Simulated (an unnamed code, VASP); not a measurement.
# Cross-check of LaBi between VASP and the unnamed code

One calculation is typed for both programs; each brings its own data sets. How far apart do they land? The cell is generated by rule, not measured, and may not be a known phase. The cell is taken from a series of runs on this material, whose earlier steps may have relaxed, scaled, displaced or heated it; both programs get it as it stands.

Calculated with the unnamed code; plane waves, with VASP 6.6.1 beside it; PBEsol.

The structure was built from a prototype and need not be the compound's stable phase.

**1. The starting structure**

Symmetry: Cmcm, No. 63, orthorhombic system. Conventional cell: a = 5.030 Å, b = 6.102 Å, c = 8.405 Å, α = 90.00°, β = 90.00°, γ = 90.00°. La has 6 Bi at 3.29 to 3.45 Å nearest. Bi has 6 La at 3.29 to 3.45 Å nearest. Farther neighbours are not listed.

Structure file:

```xyz
4
Lattice="2.5148 -3.0510 0.0000 2.5148 3.0510 0.0000 0.0000 0.0000 8.4053" Properties=species:S:1:pos:R:3 pbc="T T T"
La    2.5148   -2.7362    6.3040
La    2.5148    2.7362    2.1013
Bi    2.5148    0.0000    0.0000
Bi    2.5148    0.0000    4.2027
```

**2. VASP: zone-centre phonons, PBEsol**

Second derivatives magnify differences that forces hide, and they need a tight electronic threshold.

Lines of VASP's logs that name or quote its potential files are left out.

INCAR reads:

```
SYSTEM = LaBi
PREC = Accurate
ENCUT = 500
EDIFF = 1E-08
NELM = 200
ISMEAR = 1
SIGMA = 0.15
LREAL = .FALSE.
ALGO = Normal
GGA = PS
NBANDS = 32
LASPH = .TRUE.
LORBIT = 11
LWAVE = .FALSE.
LCHARG = .FALSE.
ISIF = 2
IBRION = 8
GGA_COMPAT = .FALSE.
LMAXMIX = 6
KPAR = 2
```

POSCAR reads:

```
LaBi
1.0
    2.5147999729     -3.0510006850      0.0000000000
    2.5147999729      3.0510006850      0.0000000000
    0.0000000000      0.0000000000      8.4053129522
La Bi
2 2
Direct
    0.9484078132      0.0515921868      0.7500000000
    0.0515921868      0.9484078132      0.2500000000
    0.5000000000      0.5000000000      0.0000000000
    0.5000000000      0.5000000000      0.5000000000
```

KPOINTS reads:

```
Automatic mesh
0
Gamma
10 10 6
0 0 0
```

PAW data sets: La and Bi_d (PBE family, release 64).

On the command line:

```sh
mpirun -np 2 vasp_std
```

Numbers of over 12 decimals in the logs are rounded to 6 here.

What it wrote:

```text
[banner, memory and clock lines left out]
running    2 mpi-ranks, on    1 nodes
 distrk:  each k-point on    1 cores,    2 groups
 distr:  one band on    1 cores,    1 groups

 POSCAR found type information on POSCAR LaBi
 POSCAR found :  2 types and       4 ions
|                                                                             |
|               ----> ADVICE to this user running VASP <----                  |
|                                                                             |
|     You enforced a specific xc type in the INCAR file but a different       |
|     [... a line on the potential file left out ...]
|     I HOPE YOU KNOW WHAT YOU ARE DOING!                                     |
|                                                                             |

 LDA part: xc-table for (Slater+PW92), standard interpolation
 POSCAR, INCAR and KPOINTS ok, starting setup
 FFT: planning ... GRIDC
 FFT: planning ... GRID_SOFT
 FFT: planning ... GRID
 WAVECAR not read
 entering main loop
       N       E                     dE             d eps       ncg     rms          rms(c)
DAV:   1     0.666729514473E+03    0.66673E+03   -0.21449E+04  7960   0.231E+03
DAV:   2     0.100045781512E+03   -0.56668E+03   -0.55670E+03 10080   0.512E+02
DAV:   3    -0.125102423634E+02   -0.11256E+03   -0.11175E+03 12664   0.273E+02
DAV:   4    -0.219477583745E+02   -0.94375E+01   -0.91399E+01 13824   0.675E+01
DAV:   5    -0.229464816861E+02   -0.99872E+00   -0.99572E+00 15584   0.236E+01    0.401E+00
DAV:   6    -0.229404224664E+02    0.60592E-02   -0.12829E+00 14888   0.749E+00    0.216E+00
DAV:   7    -0.229014480622E+02    0.38974E-01   -0.23419E-01 13864   0.429E+00    0.460E-01
DAV:   8    -0.229044007535E+02   -0.29527E-02   -0.31265E-02 13712   0.154E+00    0.176E-01
DAV:   9    -0.229047406062E+02   -0.33985E-03   -0.37320E-03 15456   0.590E-01    0.539E-02
DAV:  10    -0.229048539687E+02   -0.11336E-03   -0.51117E-04 14464   0.171E-01    0.203E-02
DAV:  11    -0.229048815737E+02   -0.27605E-04   -0.12550E-04 15728   0.705E-02    0.135E-02
DAV:  12    -0.229048929636E+02   -0.11390E-04   -0.36302E-05 14800   0.321E-02    0.937E-03
DAV:  13    -0.229048978036E+02   -0.48400E-05   -0.28188E-05 14944   0.235E-02    0.407E-03
DAV:  14    -0.229048982413E+02   -0.43772E-06   -0.42224E-06 15272   0.101E-02    0.248E-03
DAV:  15    -0.229048982468E+02   -0.54615E-08   -0.16216E-06 14424   0.625E-03    0.798E-04
DAV:  16    -0.229048982087E+02    0.38117E-07   -0.24956E-07 12832   0.249E-03    0.296E-04
DAV:  17    -0.229048981790E+02    0.29670E-07   -0.72008E-08 11760   0.152E-03    0.470E-05
DAV:  18    -0.229048981789E+02    0.95497E-10   -0.53755E-09  7240   0.866E-04
   1 F= -.22904898E+02 E0= -.22905338E+02  d E =0.132037E-02
 Linear response reoptimize wavefunctions to high precision
DAV:   1    -0.229048981766E+02    0.23465E-08   -0.30266E-09  7472   0.698E-04
DAV:   2    -0.229048981767E+02   -0.14734E-09   -0.14297E-09  6904   0.552E-04
DAV:   3    -0.229048981769E+02   -0.15461E-09   -0.10637E-09  6920   0.479E-04
 Linear response DOF=           6
 Linear response progress:
  Degree of freedom:   1/  6
       N       E                     dE             d eps       ncg     rms          rms(c)
RMM:   1    -0.292107051438E+00   -0.29211E+00   -0.10842E-01 19324   0.122E+01
RMM:   2    -0.258762792998E+00    0.33344E-01   -0.10036E-01 27071   0.157E+00    0.102E-01
RMM:   3    -0.260292711494E+00   -0.15299E-02   -0.38473E-02 32190   0.612E-01    0.568E-02
RMM:   4    -0.261319075526E+00   -0.10264E-02   -0.94821E-03 33491   0.276E-01    0.481E-02
RMM:   5    -0.262491181031E+00   -0.11721E-02   -0.47842E-03 31587   0.204E-01    0.211E-02
RMM:   6    -0.263180602340E+00   -0.68942E-03   -0.34341E-03 34008   0.132E-01    0.116E-02
RMM:   7    -0.263213254462E+00   -0.32652E-04   -0.28312E-03 33190   0.102E-01    0.132E-02
RMM:   8    -0.263461657631E+00   -0.24840E-03   -0.16111E-03 34189   0.741E-02    0.862E-03
RMM:   9    -0.263702394509E+00   -0.24074E-03   -0.10888E-03 32686   0.606E-02    0.434E-03
RMM:  10    -0.263837963212E+00   -0.13557E-03   -0.69252E-04 34559   0.472E-02    0.153E-03
RMM:  11    -0.263842616254E+00   -0.46530E-05   -0.44250E-04 33645   0.338E-02    0.433E-03
RMM:  12    -0.263908576730E+00   -0.65960E-04   -0.26734E-04 32510   0.289E-02    0.571E-04
RMM:  13    -0.263887743878E+00    0.20833E-04   -0.15981E-04 32437   0.205E-02    0.393E-03
RMM:  14    -0.263889419023E+00   -0.16751E-05   -0.90785E-05 32001   0.152E-02    0.540E-03
RMM:  15    -0.263897898848E+00   -0.84798E-05   -0.59087E-05 31024   0.124E-02    0.568E-03
RMM:  16    -0.263903725360E+00   -0.58265E-05   -0.33953E-05 31042   0.964E-03    0.612E-03
RMM:  17    -0.263916954466E+00   -0.13229E-04   -0.23040E-05 32092   0.851E-03    0.539E-03
 first order change of Fermi-energy   0.46782E-04
[...]
RMM:  14    -0.259603651757E+00    0.51719E-06   -0.85828E-05 18939   0.144E-02    0.153E-02
 first order change of Fermi-energy  -0.54256E-01
 force on displaced ion       1 direction 2 :   0.000  -1.353   0.000
 Linear response progress:
  Degree of freedom:   3/  6
       N       E                     dE             d eps       ncg     rms          rms(c)
RMM:   1    -0.344152279438E+00   -0.34415E+00    0.65782E-03 16319   0.121E+01
[...]
RMM:  22    -0.321653450408E+00    0.66799E-06   -0.23434E-06 24638   0.345E-03    0.163E-03
 first order change of Fermi-energy  -0.16973E-03
 force on displaced ion       1 direction 3 :   0.000   0.000  -5.328
 Linear response progress:
  Degree of freedom:   4/  6
       N       E                     dE             d eps       ncg     rms          rms(c)
RMM:   1    -0.328764411368E+00   -0.32876E+00    0.29592E-01 18001   0.686E+00
RMM:   2    -0.335817758716E+00   -0.70533E-02   -0.19558E-02 20811   0.915E-01    0.485E-02
RMM:   3    -0.336880884757E+00   -0.10631E-02   -0.65761E-03 24835   0.271E-01    0.394E-02
RMM:   4    -0.337102646549E+00   -0.22176E-03   -0.10849E-03 24567   0.993E-02    0.323E-02
RMM:   5    -0.337578929391E+00   -0.47628E-03   -0.31127E-04 20972   0.974E-02    0.772E-03
RMM:   6    -0.337583364630E+00   -0.44352E-05   -0.84351E-05 25226   0.363E-02    0.599E-03
RMM:   7    -0.337434493108E+00    0.14887E-03   -0.36518E-05 22099   0.322E-02    0.279E-03
RMM:   8    -0.337462534561E+00   -0.28041E-04   -0.15871E-05 24965   0.153E-02    0.138E-03
RMM:   9    -0.337462529775E+00    0.47861E-08   -0.64105E-06 24892   0.101E-02    0.123E-03
RMM:  10    -0.337480152094E+00   -0.17622E-04   -0.31573E-06 22712   0.110E-02    0.567E-04
RMM:  11    -0.337471396691E+00    0.87554E-05   -0.16182E-06 24488   0.765E-03    0.201E-04
RMM:  12    -0.337471247779E+00    0.14891E-06   -0.75219E-07 24985   0.652E-03    0.209E-04
RMM:  13    -0.337471532165E+00   -0.28439E-06   -0.50963E-07 24564   0.624E-03    0.265E-04
RMM:  14    -0.337469989113E+00    0.15431E-05   -0.33312E-07 24241   0.602E-03    0.262E-04
RMM:  15    -0.337468755931E+00    0.12332E-05   -0.27167E-07 24795   0.585E-03    0.240E-04
 first order change of Fermi-energy  -0.10777E-03
 force on displaced ion       3 direction 1 :  -4.186  -0.000   0.000
 Linear response progress:
  Degree of freedom:   5/  6
       N       E                     dE             d eps       ncg     rms          rms(c)
RMM:   1    -0.324534909964E+00   -0.32453E+00    0.43072E-01 19065   0.719E+00
RMM:   2    -0.331480944355E+00   -0.69460E-02   -0.17355E-02 20914   0.830E-01    0.404E-02
RMM:   3    -0.332456859807E+00   -0.97592E-03   -0.44090E-03 24848   0.227E-01    0.317E-02
RMM:   4    -0.332668069467E+00   -0.21121E-03   -0.65420E-04 22255   0.796E-02    0.224E-02
RMM:   5    -0.332978967389E+00   -0.31090E-03   -0.12610E-04 22526   0.563E-02    0.456E-03
RMM:   6    -0.333003958987E+00   -0.24992E-04   -0.43961E-05 24207   0.243E-02    0.273E-03
RMM:   7    -0.332948255407E+00    0.55704E-04   -0.12216E-05 22044   0.158E-02    0.106E-03
RMM:   8    -0.332955376711E+00   -0.71213E-05   -0.57464E-06 24170   0.103E-02    0.584E-04
RMM:   9    -0.332955087944E+00    0.28877E-06   -0.29561E-06 24351   0.800E-03    0.351E-04
RMM:  10    -0.332955455566E+00   -0.36762E-06   -0.12024E-06 23908   0.688E-03    0.186E-04
RMM:  11    -0.332954862135E+00    0.59343E-06   -0.71289E-07 24862   0.622E-03    0.124E-04
RMM:  12    -0.332953808056E+00    0.10541E-05   -0.46391E-07 24282   0.598E-03    0.658E-05
RMM:  13    -0.332954030251E+00   -0.22219E-06   -0.26543E-07 24449   0.568E-03    0.651E-05
RMM:  14    -0.332953829752E+00    0.20050E-06   -0.34163E-07 24888   0.557E-03    0.252E-05
[...]
RMM:  23    -0.332954000637E+00   -0.51944E-08   -0.37310E-07 26669   0.534E-03    0.987E-06
RMM:  24    -0.332954002512E+00   -0.18750E-08   -0.35798E-07 26992   0.535E-03    0.545E-06
RMM:  25    -0.332954005050E+00   -0.25384E-08   -0.37150E-07 26912   0.535E-03    0.718E-06
RMM:  26    -0.332954006714E+00   -0.16638E-08   -0.37814E-07 27112   0.535E-03    0.784E-06
RMM:  27    -0.332954011440E+00   -0.47263E-08   -0.40901E-07 27152   0.535E-03    0.113E-05
RMM:  28    -0.332954007658E+00    0.37821E-08   -0.38484E-07 27279   0.535E-03    0.108E-05
RMM:  29    -0.332954009777E+00   -0.21192E-08   -0.40831E-07 27345   0.535E-03    0.127E-05
RMM:  30    -0.332954008897E+00    0.88057E-09   -0.40175E-07 27491   0.535E-03    0.122E-05
 first order change of Fermi-energy  -0.14503E-03
 force on displaced ion       3 direction 2 :   0.000  -1.159  -1.242
 Linear response progress:
  Degree of freedom:   6/  6
       N       E                     dE             d eps       ncg     rms          rms(c)
RMM:   1    -0.354971440335E+00   -0.35497E+00    0.34008E-01 19674   0.686E+00
RMM:   2    -0.362519032276E+00   -0.75476E-02   -0.21311E-02 20429   0.893E-01    0.613E-02
RMM:   3    -0.363347345520E+00   -0.82831E-03   -0.42008E-03 21124   0.266E-01    0.399E-02
RMM:   4    -0.363532596115E+00   -0.18525E-03   -0.70707E-04 23520   0.120E-01    0.168E-02
RMM:   5    -0.363568717195E+00   -0.36121E-04   -0.16695E-04 21665   0.681E-02    0.153E-02
RMM:   6    -0.363675818020E+00   -0.10710E-03   -0.13892E-04 23750   0.428E-02    0.598E-03
RMM:   7    -0.363672396472E+00    0.34215E-05    0.12674E-05 22738   0.296E-02    0.330E-03
RMM:   8    -0.363672159635E+00    0.23684E-06    0.20350E-05 24201   0.171E-02    0.136E-03
RMM:   9    -0.363676043333E+00   -0.38837E-05    0.27336E-05 24159   0.122E-02    0.946E-04
RMM:  10    -0.363674585559E+00    0.14578E-05    0.26256E-05 24503   0.943E-03    0.638E-04
RMM:  11    -0.363672684616E+00    0.19009E-05    0.24434E-05 24177   0.809E-03    0.360E-04
RMM:  12    -0.363673880186E+00   -0.11956E-05    0.15370E-05 24675   0.702E-03    0.277E-04
RMM:  13    -0.363673615514E+00    0.26467E-06    0.13085E-05 24374   0.677E-03    0.118E-04
RMM:  14    -0.363675333211E+00   -0.17177E-05    0.54162E-06 24040   0.625E-03    0.214E-04
[...]
RMM:  19    -0.363675856770E+00   -0.34878E-07    0.79037E-07 25401   0.569E-03    0.377E-05
RMM:  20    -0.363675897524E+00   -0.40754E-07    0.59234E-07 26057   0.564E-03    0.402E-05
RMM:  21    -0.363675919222E+00   -0.21699E-07    0.39883E-07 26092   0.565E-03    0.366E-05
RMM:  22    -0.363675940760E+00   -0.21538E-07    0.33120E-07 26441   0.564E-03    0.254E-05
RMM:  23    -0.363675962218E+00   -0.21458E-07    0.67693E-08 26722   0.565E-03    0.244E-06
RMM:  24    -0.363675969529E+00   -0.73114E-08    0.10849E-07 26691   0.563E-03    0.208E-06
RMM:  25    -0.363675969118E+00    0.41189E-09    0.10706E-07 26697   0.562E-03    0.577E-06
RMM:  26    -0.363675973049E+00   -0.39312E-08    0.60114E-08 26849   0.561E-03    0.122E-05
 first order change of Fermi-energy   0.18912E-03
 force on displaced ion       3 direction 3 :   0.000  -1.242  -5.379
 Linear response finished
```

(Part 1 of 2 ends here.)

[Lines on the potential files, build, host, timing and source positions are cut from VASP's logs without a mark.]

[Logs are printed without paths, hosts, clocks, repeated set-up lines and the standing remarks that a program may print on its own settings, such as how far it seeks lower states.]

[Hosts, paths, dates, database ids (printed as entryN), source tags and the programs' standing remarks are cut or masked in the printed files.]

[VASP runs that did not converge can be left out without a line of their own.]
